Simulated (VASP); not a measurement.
Given:

```xyz
5
Lattice="2.8287 1.6331 2.3159 -2.8287 1.6331 2.3159 0.0000 -3.2663 2.3159" Properties=species:S:1:pos:R:3 pbc="T T T"
K      0.0000     0.0000     6.8487
Nb     0.0000     0.0000     3.4464
O      1.4102     0.8142     4.4273
O     -1.4102     0.8142     4.4273
O      0.0000    -1.6284     4.4273
```

Computed with PBEsol GGA with spin-orbit coupling, VASP's PBE PAW potentials (set 64) (plane waves; VASP 6.6.1). Settings: 520 eV cut-off, 5×5×5 Γ-centred mesh, Gaussian smearing of 0.050 eV, potentials K_sv Nb_sv O.

Problem. Give the energies of bands 33 to 46 at the high-symmetry points, in eV from the valence-band maximum.

Solution. 
| band | Γ | T | H2 | L | S0 | F |
|---|---|---|---|---|---|---|
| 33 | -1.16 | -3.77 | -3.77 | -1.97 | -1.44 | -1.44 |
| 34 | -1.16 | -3.77 | -3.77 | -1.97 | -1.44 | -1.44 |
| 35 | -1.06 | -0.03 | -0.03 | -1.55 | -1.40 | -1.40 |
| 36 | -1.06 | -0.03 | -0.03 | -1.55 | -1.40 | -1.40 |
| 37 | -0.92 | -0.02 | -0.02 | -1.24 | -1.35 | -1.35 |
| 38 | -0.92 | -0.02 | -0.02 | -1.24 | -1.35 | -1.35 |
| 39 | -0.88 | 0.00 | 0.00 | -0.94 | -0.05 | -0.05 |
| 40 | -0.88 | 0.00 | 0.00 | -0.94 | -0.05 | -0.05 |
| 41 | 2.11 | 5.29 | 5.29 | 2.31 | 4.40 | 4.40 |
| 42 | 2.11 | 5.29 | 5.29 | 2.31 | 4.40 | 4.40 |
| 43 | 2.15 | 5.50 | 5.50 | 4.33 | 4.47 | 4.47 |
| 44 | 2.15 | 5.50 | 5.50 | 4.33 | 4.48 | 4.47 |
| 45 | 2.38 | 5.59 | 5.59 | 4.50 | 5.38 | 5.38 |
| 46 | 2.38 | 5.59 | 5.59 | 4.50 | 5.38 | 5.38 |

The gap is indirect, 2.11 eV, from the valence maximum at T to the conduction minimum at Γ.

The structure comes from a computed database's KNbO3 entry (R3m); how it stands against other phases isn't given here. It was relaxed first.
